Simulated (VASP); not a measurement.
These are vdW-DF-cx, VASP's PBE PAW potentials (set 64) (plane waves; VASP) values and carry that method's errors.

A VASP calculation is set up with these files.

### INCAR
```
LWAVE = .FALSE.
ISMEAR = 0   ! Gaussian
LUSE_VDW = .TRUE.
PREC = Accurate
ISIF = 2
SIGMA = 0.05   ! width (eV)
LREAL = .FALSE.
NELM = 100   ! most electronic steps
ALGO = Normal   ! blocked Davidson
LCHARG = .FALSE.
AGGAC = 0.0
LASPH = .TRUE.   ! aspherical one-centre terms
ENCUT = 520   ! plane-wave cut-off (eV)
SYSTEM = BaZrO3
LMAXMIX = 4   ! l cut-off of mixed one-centre charges
GGA = CX
EDIFF = 1E-7   ! SCF stop (eV)
```

POSCAR:
```
BaZrO3
1.0
  4.1564824019   0.0000000000   0.0000000000
  0.0000000000   4.1564824019   0.0000000000
  0.0000000000   0.0000000000   4.1564824019
Ba Zr O
1 1 3
Direct
  0.0000000000   0.0000000000   0.0000000000
  0.5000000000   0.5000000000   0.5000000000
  0.5000000000   0.0000000000   0.5000000000
  0.0000000000   0.5000000000   0.5000000000
  0.5000000000   0.5000000000   0.0000000000
```

KPOINTS:
```
Automatic mesh
0
Gamma
5 5 5
0 0 0
```

POTCAR, in this order: Ba_sv Zr_sv O (PBE.64 set). Program: vasp_std.

The resulting files:

**OSZICAR**
```
       N       E                     dE             d eps       ncg     rms          rms(c)
DAV:   1     0.340136589029E+03    0.34014E+03   -0.22400E+04   480   0.164E+03
DAV:   2    -0.194773258919E+02   -0.35961E+03   -0.35229E+03   632   0.392E+02
DAV:   3    -0.396550577300E+02   -0.20178E+02   -0.20160E+02   768   0.941E+01
DAV:   4    -0.401977034693E+02   -0.54265E+00   -0.54244E+00   680   0.120E+01
DAV:   5    -0.402055536898E+02   -0.78502E-02   -0.78497E-02   688   0.122E+00    0.320E+01
DAV:   6    -0.330714205470E+02    0.71341E+01   -0.43496E+01   560   0.436E+01    0.147E+01
DAV:   7    -0.330723841586E+02   -0.96361E-03   -0.32406E+00   712   0.105E+01    0.828E+00
DAV:   8    -0.330598044153E+02    0.12580E-01   -0.32274E-01   656   0.447E+00    0.793E-01
DAV:   9    -0.330571518330E+02    0.26526E-02   -0.63855E-02   664   0.148E+00    0.432E-01
DAV:  10    -0.330584624197E+02   -0.13106E-02   -0.15937E-02   664   0.111E+00    0.245E-01
DAV:  11    -0.330580893434E+02    0.37308E-03   -0.21692E-03   624   0.402E-01    0.351E-02
DAV:  12    -0.330581286249E+02   -0.39281E-04   -0.12889E-04   592   0.899E-02    0.336E-02
DAV:  13    -0.330581337262E+02   -0.51013E-05   -0.19209E-05   704   0.341E-02    0.415E-03
DAV:  14    -0.330581340918E+02   -0.36563E-06   -0.30095E-06   600   0.123E-02    0.389E-03
DAV:  15    -0.330581340843E+02    0.75620E-08   -0.73791E-07   640   0.601E-03
   1 F= -.33058134E+02 E0= -.33058134E+02  d E =-.673903E-12
```

OUTCAR:
```
------------------------ aborting loop because EDIFF is reached ----------------------------------------
  FORCE on cell =-STRESS in cart. coord.  units (eV):
  Direction    XX          YY          ZZ          XY          YZ          ZX
  --------------------------------------------------------------------------------------
  Total        2.3598731      2.3598731      2.3598731      0.0000000      0.0000000     -0.0000000
  in kB       52.6527899     52.6527899     52.6527899      0.0000000      0.0000000     -0.0000000
  external PRESSURE =      52.6527899 kB  Pullay stress =       0.0000000 kB
  volume of cell :       71.81
      direct lattice vectors                 reciprocal lattice vectors
     4.156482402  0.000000000  0.000000000     0.240588051  0.000000000  0.000000000
     0.000000000  4.156482402  0.000000000     0.000000000  0.240588051  0.000000000
     0.000000000  0.000000000  4.156482402     0.000000000  0.000000000  0.240588051
 POSITION                                       TOTAL-FORCE (eV/Angst)
 -----------------------------------------------------------------------------------
      0.00000      0.00000      0.00000         0.000000      0.000000      0.000000
      2.07824      2.07824      2.07824         0.000000      0.000000      0.000000
      2.07824      0.00000      2.07824         0.000000      0.000000      0.000000
      0.00000      2.07824      2.07824         0.000000      0.000000      0.000000
      2.07824      2.07824      0.00000         0.000000      0.000000      0.000000
 -----------------------------------------------------------------------------------
    total drift:                                0.000000     -0.000000     -0.000000
  FREE ENERGIE OF THE ION-ELECTRON SYSTEM (eV)
  ---------------------------------------------------
  free  energy   TOTEN  =       -33.0581340843 eV

  energy  without entropy=      -33.0581340843  energy(sigma->0) =      -33.05813408
```
(Selected blocks of OUTCAR.)

**OUTCAR**
```
 val. band max:        3.7324776093   @ k =   0.4000   0.4000   0.4000

 cond. band min:       7.0692610706   @ k =   0.0000   0.0000   0.0000


 Fermi energy:         3.9654407147

 k-point     1 :       0.0000    0.0000    0.0000
  band No.  band energies     occupation
      1     -42.9406      2.00000
      2     -21.3403      2.00000
      3     -21.1715      2.00000
      4     -21.1715      2.00000
      5     -21.1715      2.00000
      6     -12.4812      2.00000
      7     -12.2117      2.00000
      8     -12.2117      2.00000
      9      -6.4702      2.00000
     10      -6.4702      2.00000
     11      -6.4702      2.00000
     12       2.4316      2.00000
     13       2.4316      2.00000
     14       2.4316      2.00000
     15       2.8110      2.00000
     16       2.8110      2.00000
     17       2.8110      2.00000
     18       3.6540      2.00000
     19       3.6540      2.00000
     20       3.6540      2.00000
     21       7.0693      0.00000
     22       7.0693      0.00000
     23       7.0693      0.00000
     24       8.5185      0.00000

 k-point     2 :       0.2000    0.0000    0.0000
  band No.  band energies     occupation
      1     -42.9392      2.00000
      2     -21.4498      2.00000
      3     -21.1688      2.00000
      4     -21.1688      2.00000
      5     -21.1367      2.00000
      6     -12.5168      2.00000
      7     -12.2027      2.00000
      8     -11.9070      2.00000
      9      -6.4441      2.00000
     10      -6.4441      2.00000
     11      -6.3876      2.00000
     12       1.7703      2.00000
     13       2.2782      2.00000
     14       2.2782      2.00000
     15       2.4730      2.00000
     16       2.4730      2.00000
     17       2.5266      2.00000
     18       2.7846      2.00000
     19       3.5450      2.00000
     20       3.5450      2.00000
     21       7.2113      0.00000
     22       7.9413      0.00000
     23       7.9413      0.00000
     24       9.1433      0.00000
...
```

Unless said otherwise, spin-orbit coupling is left out, though it shifts the bands of the heavy elements here.

The compound is BaZrO3 in the cubic perovskite structure. This cell is one point of a volume scan, at 0.97 of the reference volume. The band edges are read on the 5 5 5 mesh, which misses the zone corner R (0.5, 0.5, 0.5), where the valence band of cubic BaZrO3 has its top; the maximum printed at (0.4, 0.4, 0.4) is only the nearest mesh point.
